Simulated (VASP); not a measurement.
All values below come from r2SCAN meta-GGA, VASP's PBE PAW potentials (set 64) (plane waves; VASP).

VASP ran on this input.

**POSCAR**
```
Sn
1
    0.0000000000     3.2823281959     3.2823281959
    3.2330932730     0.0000000000     3.2823281959
    3.2330932730     3.2823281959     0.0000000000
Sn
2
Direct
  0.0000000000   0.0000000000   0.0000000000
  0.2500000000   0.2500000000   0.2500000000
```

### KPOINTS
```
Automatic mesh
0
Gamma
10 10 10
0 0 0
```

### INCAR
```
LASPH  =  T
LCHARG  =  F
LREAL  =  F   # projection in real space or not
LMIXTAU  =  T
ENCUT  =  480   # plane-wave cut-off (eV)
PREC  =  Accurate
ALGO  =  Normal   # blocked Davidson
SIGMA  =  0.1   # width (eV)
METAGGA  =  R2SCAN
ISIF  =  2   # forces and stress, cell fixed
LMAXMIX  =  4   # l cut-off of mixed one-centre charges
ISMEAR  =  1   # Methfessel-Paxton
SYSTEM  =  Sn
NELM  =  100   # most electronic steps
EDIFF  =  1E-7   # SCF stop (eV)
LWAVE  =  F
```

POTCAR, in this order: Sn_d (PBE.64 set). Program: vasp_std.

The run wrote:

OUTCAR:
```
 ion  position               nearest neighbor table
   1  0.000  0.000  0.000-   2 2.83   2 2.83   2 2.83   2 2.83
   2  0.250  0.250  0.250-   1 2.83   1 2.83   1 2.83   1 2.83
  LATTYP: Found a body centered tetragonal cell.
 ALAT       =     4.6419130508
 C/A-ratio  =     1.3930003590
 Subroutine PRICEL returns:
 Original cell was already a primitive cell.
 Subroutine GETGRP returns: Found 16 space group operations
The static configuration has the point symmetry D_2d.
 The point group associated with its full space group is D_4h.
The dynamic configuration has the point symmetry D_2d.
 Subroutine INISYM returns: Found 16 space group operations
 Subroutine IBZKPT returns following result:
 Found    102 irreducible k-points:

 Following reciprocal coordinates:
            Coordinates               Weight
  0.000000  0.000000  0.000000      1.000000
  0.100000  0.000000  0.000000      8.000000
  0.200000  0.000000  0.000000      8.000000
  0.300000  0.000000  0.000000      8.000000
  0.400000  0.000000  0.000000      8.000000
  0.500000  0.000000  0.000000      4.000000
  0.100000  0.100000  0.000000      4.000000
  0.200000  0.100000  0.000000     16.000000
  0.300000  0.100000  0.000000     16.000000
  0.400000  0.100000 -0.000000     16.000000
  0.500000  0.100000  0.000000     16.000000
 -0.400000  0.100000 -0.000000     16.000000
 -0.300000  0.100000 -0.000000     16.000000
 -0.200000  0.100000 -0.000000     16.000000
 -0.100000  0.100000 -0.000000      8.000000
  0.200000  0.200000  0.000000      4.000000
  0.300000  0.200000  0.000000     16.000000
  0.400000  0.200000  0.000000     16.000000
  0.500000  0.200000  0.000000     16.000000
 -0.400000  0.200000  0.000000     16.000000
 -0.300000  0.200000 -0.000000     16.000000
 -0.200000  0.200000 -0.000000      8.000000
  0.300000  0.300000  0.000000      4.000000
  0.400000  0.300000 -0.000000     16.000000
  0.500000  0.300000  0.000000     16.000000
 -0.400000  0.300000 -0.000000     16.000000
 -0.300000  0.300000  0.000000      8.000000
  0.400000  0.400000  0.000000      4.000000
  0.500000  0.400000  0.000000     16.000000
 -0.400000  0.400000 -0.000000      8.000000
  0.500000  0.500000  0.000000      2.000000
  0.000000  0.100000  0.100000      2.000000
  0.200000  0.100000  0.100000      4.000000
  0.300000  0.100000  0.100000      8.000000
  0.400000  0.100000  0.100000      8.000000
  0.500000  0.100000  0.100000      8.000000
 -0.400000  0.100000  0.100000      8.000000
 -0.300000  0.100000  0.100000      8.000000
 -0.200000  0.100000  0.100000      8.000000
 -0.100000  0.100000  0.100000      8.000000
   k-points           NKPTS =    102   k-points in BZ     NKDIM =    102   number of bands    NBANDS=     18
   number of dos      NEDOS =    301   number of ions     NIONS =      2
   total plane-waves  NPLWV =  46656
   dimension x,y,z NGX =    36 NGY =   36 NGZ =   36
   dimension x,y,z NGXF=    72 NGYF=   72 NGZF=   72
   ions per type =               2
   PREC   = accura    normal or accurate (medium, high low for compatibility)
   ISTART =      0    job   : 0-new  1-cont  2-samecut
   ICHARG =      2    charge: 1-file 2-atom 10-const
   ISPIN  =      1    spin polarized calculation?
   LNONCOLLINEAR =      F non collinear calculations
   LSORBIT =      F    spin-orbit coupling
   INIWAV =      1    electr: 0-lowe 1-rand  2-diag
   ENCUT  =  480.0 eV  35.28 Ry    5.94 a.u.   8.29  8.23  8.23*2*pi/ulx,y,z
   NELM   =    100;   NELMIN=  2; NELMDL= -5     # of ELM steps
   EDIFF  = 0.1E-06   stopping-criterion for ELM
   LREAL  =      F    real-space projection
...
```

File OSZICAR:
```
       N       E                     dE             d eps       ncg     rms          rms(c)
DAV:   1     0.162997026161E+03    0.16300E+03   -0.14773E+04  3676   0.215E+03
DAV:   2    -0.336407233952E+02   -0.19664E+03   -0.19410E+03  3674   0.436E+02
DAV:   3    -0.530465308146E+02   -0.19406E+02   -0.19297E+02  4096   0.148E+02
DAV:   4    -0.536827108139E+02   -0.63618E+00   -0.63537E+00  4190   0.293E+01
DAV:   5    -0.537090944301E+02   -0.26384E-01   -0.26383E-01  4994   0.546E+00    0.483E+00
DAV:   6    -0.495940195579E+02    0.41151E+01   -0.13983E+00  4086   0.218E+01    0.231E+00
DAV:   7    -0.490447912909E+02    0.54923E+00   -0.51579E-01  3820   0.899E+00    0.916E-01
DAV:   8    -0.495386339218E+02   -0.49384E+00   -0.37350E-01  3682   0.598E+00    0.376E-01
DAV:   9    -0.494770564919E+02    0.61577E-01   -0.20507E-02  3788   0.131E+00    0.260E-01
DAV:  10    -0.494748001536E+02    0.22563E-02   -0.26008E-03  3818   0.543E-01    0.231E-01
DAV:  11    -0.494813485648E+02   -0.65484E-02   -0.56260E-03  3694   0.836E-01    0.487E-02
DAV:  12    -0.494880695120E+02   -0.67209E-02   -0.21397E-03  3698   0.523E-01    0.317E-02
DAV:  13    -0.494885954654E+02   -0.52595E-03   -0.12916E-04  4076   0.104E-01    0.271E-02
DAV:  14    -0.494891979418E+02   -0.60248E-03   -0.35775E-04  3676   0.216E-01    0.651E-03
DAV:  15    -0.494891802282E+02    0.17714E-04   -0.34197E-05  3772   0.648E-02    0.269E-03
DAV:  16    -0.494892291036E+02   -0.48875E-04   -0.18584E-05  3674   0.366E-02    0.142E-03
DAV:  17    -0.494892316957E+02   -0.25921E-05   -0.97175E-07  3016   0.114E-02    0.169E-03
DAV:  18    -0.494892316015E+02    0.94190E-07   -0.37010E-08  2184   0.268E-03
   1 F= -.49489232E+02 E0= -.49489274E+02  d E =0.126578E-03
```

OUTCAR:
```
------------------------ aborting loop because EDIFF is reached ----------------------------------------
  FORCE on cell =-STRESS in cart. coord.  units (eV):
  Direction    XX          YY          ZZ          XY          YZ          ZX
  --------------------------------------------------------------------------------------
  Total        0.4484156      0.2218844      0.2218844      0.0000000      0.0000000      0.0000000
  in kB       10.3128585      5.1029940      5.1029940      0.0000000      0.0000000      0.0000000
  external PRESSURE =       6.8396155 kB  Pullay stress =       0.0000000 kB
  volume of cell :       69.66
      direct lattice vectors                 reciprocal lattice vectors
     0.000000000  3.282328196  3.282328196    -0.154650657  0.152330898  0.152330898
     3.233093273  0.000000000  3.282328196     0.154650657 -0.152330898  0.152330898
     3.233093273  3.282328196  0.000000000     0.154650657  0.152330898 -0.152330898
 POSITION                                       TOTAL-FORCE (eV/Angst)
 -----------------------------------------------------------------------------------
      0.00000      0.00000      0.00000        -0.000000      0.000000      0.000000
      1.61655      1.64116      1.64116         0.000000      0.000000      0.000000
 -----------------------------------------------------------------------------------
    total drift:                                0.000000      0.000000      0.000000
  FREE ENERGIE OF THE ION-ELECTRON SYSTEM (eV)
  ---------------------------------------------------
  free  energy   TOTEN  =       -49.4892316015 eV

  energy  without entropy=      -49.4893581798  energy(sigma->0) =      -49.48927379
```
(Selected blocks of OUTCAR.)

The compound is Sn in the diamond structure, grey tin, stable below 13 °C. This cell was strained or had an atom moved on purpose.
